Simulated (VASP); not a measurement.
Input:

```
Sn
1.0
    0.00000     3.28233     3.28233
    3.28233     0.00000     3.28233
    3.28233     3.28233     0.00000
Sn
2
Direct
  0.00000   0.00000   0.00000
  0.25000   0.25000   0.25000
```

Method: r2SCAN meta-GGA, VASP's PBE PAW potentials (set 64) (plane waves; VASP). Run with 500 eV cut-off, 10×10×10 Γ-centred mesh, first-order Methfessel-Paxton smearing of 0.10 eV, potentials Sn_d.

Energy and stress use the plane-wave basis of the starting cell.

Question: The ions, cell shape and volume at an external pressure of 5.0 GPa are relaxed. Which structure does the run end with?

Answer: 
```
Sn
1.0
    0.00000     3.18354     3.18354
    3.18354     0.00000     3.18354
    3.18354     3.18354     0.00000
Sn
2
Direct
  0.00000   0.00000   0.00000
  0.25000   0.25000   0.25000
```
Space group Fd-3m (227), at a tolerance of 0.03 Å.

Question: How do energy and volume change from the first to the last step?

Answer: The energy (σ→0) changes by +43.8 meV/atom and the volume by -8.8 %, in 3 ionic steps.

The compound is Sn in the diamond structure, grey tin, stable below 13 °C at ambient pressure. This run relaxes it under an external pressure of 5 GPa, where the denser white tin is the stable phase; a relaxation doesn't find that transition. Symmetry was kept, so distortions that lower it aren't found.
